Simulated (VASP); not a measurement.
KBr (rock salt) is relaxed at rising pressure, each step from the one before. Symmetry mostly holds the structure type, and other phases were not tried. The mesh follows the cell, and a change of mesh leaves a small step in the series.

Input:

KBr is taken in the cubic space group Fm-3m (No. 225), the rock salt structure, Pearson symbol cF8. Conventional cell: a = b = c = 6.556 Å, α = β = γ = 90.00°. K on 4a is coordinated by 6 Br at 3.278 Å (octahedral). Br on 4b sees 6 K at 3.278 Å (octahedral). (Neighbours: up to the widest gap in distance over summed covalent radii, below 1.35, at either atom; cation-cation and far metal-metal contacts left out.)
(The calculation used a cell of 2 atoms; values per cell refer to that cell.)

The numbers are results of PBEsol GGA, VASP's PBE PAW potentials (set 64) (plane waves; VASP), not measurements. Numerical set-up: 500 eV cut-off, 7×7×7 Γ-centred mesh, Gaussian smearing of 0.050 eV, potentials K_sv Br.

```json
[
 {"P (GPa)": "0", "V (Å³/atom)": "35.23", "H − H(0) (eV/atom)": "0.000", "space group": "Fm-3m", "k-mesh": "7×7×7"},
 {"P (GPa)": "5", "V (Å³/atom)": "28.99", "H − H(0) (eV/atom)": "0.984", "space group": "Fm-3m", "k-mesh": "8×8×8"},
 {"P (GPa)": "10", "V (Å³/atom)": "26.01", "H − H(0) (eV/atom)": "1.838", "space group": "Fm-3m", "k-mesh": "8×8×8"},
 {"P (GPa)": "20", "V (Å³/atom)": "22.76", "H − H(0) (eV/atom)": "3.350", "space group": "Fm-3m", "k-mesh": "8×8×8"},
 {"P (GPa)": "30", "V (Å³/atom)": "20.83", "H − H(0) (eV/atom)": "4.707", "space group": "Fm-3m", "k-mesh": "8×8×8"},
 {"P (GPa)": "45", "V (Å³/atom)": "18.89", "H − H(0) (eV/atom)": "6.559", "space group": "Fm-3m", "k-mesh": "9×9×9"}
]
```

Pressures at which the relaxation failed are left out.

The compound is KBr in the rock salt structure.
